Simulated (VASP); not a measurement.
Method: PBEsol GGA, VASP's PBE PAW potentials (set 64) (plane waves; VASP).

A VASP calculation is set up with these files.

**INCAR**
```
ALGO = Normal
EDIFF = 1E-7
ENCUT = 530
GGA = PS
IBRION = 6
ISIF = 3
ISMEAR = 1
LASPH = T
LCHARG = F
LMAXMIX = 4
LREAL = F
LWAVE = F
NELM = 100
NFREE = 2
NSW = 1
POTIM = 0.015
PREC = Accurate
SIGMA = 0.1
SYSTEM = ZrAl3
```

**POSCAR**
```
ZrAl3
1
    4.0706900332     0.0000000000     0.0000000000
    0.0000000000     4.0706900332     0.0000000000
    0.0000000000     0.0000000000     4.0706900332
Zr Al
1 3
Direct
  0.0000000000   0.0000000000   0.0000000000
  0.0000000000   0.5000000000   0.5000000000
  0.5000000000   0.0000000000   0.5000000000
  0.5000000000   0.5000000000   0.0000000000
```

**KPOINTS**
```
Automatic mesh
0
gamma
 7 7 7
0 0 0
```

POTCAR, in this order: Zr_sv Al (PBE.64 set). Program: vasp_std.

The run wrote:

OUTCAR:
```


   1 f  =   10.066065 THz    63.246953 2PiTHz  335.767794 cm-1    41.629882 meV

   2 f  =   10.066065 THz    63.246953 2PiTHz  335.767794 cm-1    41.629882 meV

   3 f  =   10.066065 THz    63.246953 2PiTHz  335.767794 cm-1    41.629882 meV

   4 f  =    8.499545 THz    53.404218 2PiTHz  283.514312 cm-1    35.151279 meV

   5 f  =    8.499545 THz    53.404218 2PiTHz  283.514312 cm-1    35.151279 meV

   6 f  =    8.499545 THz    53.404218 2PiTHz  283.514312 cm-1    35.151279 meV

   7 f  =    6.388686 THz    40.141299 2PiTHz  213.103630 cm-1    26.421471 meV

   8 f  =    6.388686 THz    40.141299 2PiTHz  213.103630 cm-1    26.421471 meV

   9 f  =    6.388686 THz    40.141299 2PiTHz  213.103630 cm-1    26.421471 meV

  10 f/i=    0.004388 THz     0.027570 2PiTHz    0.146363 cm-1     0.018147 meV

  11 f/i=    0.004388 THz     0.027570 2PiTHz    0.146363 cm-1     0.018147 meV

  12 f/i=    0.004388 THz     0.027570 2PiTHz    0.146363 cm-1     0.018147 meV

 ELASTIC MODULI CONTR FROM IONIC RELAXATION (kBar)
 Direction    XX          YY          ZZ          XY          YZ          ZX
 --------------------------------------------------------------------------------
 XX           0.0000      0.0000      0.0000      0.0000      0.0000      0.0000
 YY           0.0000      0.0000      0.0000      0.0000      0.0000      0.0000
 ZZ           0.0000      0.0000      0.0000      0.0000      0.0000      0.0000
 XY           0.0000      0.0000      0.0000      0.0000      0.0000      0.0000
 YZ           0.0000      0.0000      0.0000      0.0000      0.0000      0.0000
 ZX           0.0000      0.0000      0.0000      0.0000      0.0000      0.0000
 --------------------------------------------------------------------------------

 TOTAL ELASTIC MODULI (kBar)
 Direction    XX          YY          ZZ          XY          YZ          ZX
 --------------------------------------------------------------------------------
 XX        1734.3255    770.9568    770.9568     -0.0000      0.0000     -0.0000
 YY         770.9568   1734.3255    770.9568     -0.0000      0.0000     -0.0000
 ZZ         770.9568    770.9568   1734.3255      0.0000      0.0000     -0.0000
 XY          -0.0000     -0.0000      0.0000    393.5152      0.0000      0.0000
 YZ           0.0000      0.0000      0.0000      0.0000    393.5152      0.0000
 ZX          -0.0000     -0.0000     -0.0000      0.0000      0.0000    393.5152
 --------------------------------------------------------------------------------
```
(Selected blocks of OUTCAR.)

Finite-difference elastic constants of metals are sensitive to mesh and smearing; shear constants can be off by tens of GPa.

The structure comes from a computed database's ZrAl3 entry (Pm-3m); how it stands against other phases isn't given here. It was relaxed first. The electron count is odd and the run is not spin-polarised, which forces a metal.
